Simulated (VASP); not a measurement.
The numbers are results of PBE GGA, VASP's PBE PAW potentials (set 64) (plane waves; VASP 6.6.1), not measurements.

Input for VASP

INCAR:
```
# general
SYSTEM  = GeF4
PREC    = Accurate
ENCUT   = 520
LREAL   = F
LASPH   = T

# electronic loop
EDIFF   = 1E-6
NELM    = 100
ALGO    = Normal
LMAXMIX = 4

# smearing
ISMEAR  = 0
SIGMA   = 0.05

# functional
GGA     = PE

# ions
ISIF    = 2

# output
LWAVE   = F
LCHARG  = F
```

POSCAR:
```
GeF4
1.0
 -2.6560000000   2.6560000000   2.6560000000
  2.6560000000  -2.6560000000   2.6560000000
  2.6560000000   2.6560000000  -2.6560000000
Ge F
1 4
Cartesian
  0.0000000000   0.0000000000   0.0000000000
  1.6748204800  -1.6748204800   1.6748204800
  0.9811795200   0.9811795200   0.9811795200
 -1.6748204800   1.6748204800   1.6748204800
  1.6748204800   1.6748204800  -1.6748204800
```

KPOINTS:
```
Automatic
0
G
  9 9 9
0 0 0
```

POTCAR, in this order: Ge_d F (PBE.64 set). Program: vasp_std.

Output

### OSZICAR
```
       N       E                     dE             d eps       ncg     rms          rms(c)
DAV:   1     0.480070730308E+03    0.48007E+03   -0.23387E+04  2110   0.326E+03
DAV:   2     0.321848172988E+02   -0.44789E+03   -0.43396E+03  2119   0.812E+02
DAV:   3    -0.233178230732E+02   -0.55503E+02   -0.55336E+02  1817   0.195E+02
DAV:   4    -0.259796086007E+02   -0.26618E+01   -0.26576E+01  2318   0.470E+01
DAV:   5    -0.260350434707E+02   -0.55435E-01   -0.55390E-01  2017   0.661E+00    0.107E+01
DAV:   6    -0.233225461550E+02    0.27125E+01   -0.91234E+00  2466   0.786E+01    0.436E+00
DAV:   7    -0.232976783102E+02    0.24868E-01   -0.80237E-01  2121   0.671E+00    0.238E+00
DAV:   8    -0.232706390509E+02    0.27039E-01   -0.13770E-01  2327   0.500E+00    0.447E-01
DAV:   9    -0.232689504318E+02    0.16886E-02   -0.20653E-02  2668   0.446E+00    0.157E-01
DAV:  10    -0.232694576697E+02   -0.50724E-03   -0.36349E-03  2105   0.537E-01    0.740E-02
DAV:  11    -0.232695003541E+02   -0.42684E-04   -0.29355E-04  2028   0.226E-01    0.383E-02
DAV:  12    -0.232695048993E+02   -0.45451E-05   -0.13811E-05  2352   0.338E-02    0.199E-02
DAV:  13    -0.232695069874E+02   -0.20881E-05   -0.10494E-05  2103   0.838E-02    0.235E-03
DAV:  14    -0.232695070525E+02   -0.65069E-07   -0.46545E-07  1206   0.158E-02
   1 F= -.23269507E+02 E0= -.23269507E+02  d E =-.161137E-14
```

OUTCAR:
```
------------------------ aborting loop because EDIFF is reached ----------------------------------------
  FORCE on cell =-STRESS in cart. coord.  units (eV):
  Direction    XX          YY          ZZ          XY          YZ          ZX
  --------------------------------------------------------------------------------------
  Total        2.0065698      2.0065698      2.0065698      0.0000000      0.0000000     -0.0000000
  in kB       42.8963809     42.8963809     42.8963809      0.0000000      0.0000000     -0.0000000
  external PRESSURE =      42.8963809 kB  Pullay stress =       0.0000000 kB
  volume of cell :       74.95
      direct lattice vectors                 reciprocal lattice vectors
    -2.656000000  2.656000000  2.656000000     0.000000000  0.188253012  0.188253012
     2.656000000 -2.656000000  2.656000000     0.188253012  0.000000000  0.188253012
     2.656000000  2.656000000 -2.656000000     0.188253012  0.188253012  0.000000000
  FREE ENERGIE OF THE ION-ELECTRON SYSTEM (eV)
  ---------------------------------------------------
  free  energy   TOTEN  =       -23.2695070525 eV

  energy  without entropy=      -23.2695070525  energy(sigma->0) =      -23.26950705
```
(Selected blocks of OUTCAR.)

The structure comes from a computed database's GeF4 entry (I-43m); how it stands against other phases isn't given here. The cell was not relaxed at this level. The run is one of a series of settings (KPOINTS 9×9×9 Γ-centred mesh against the base run), some of them coarse on purpose.
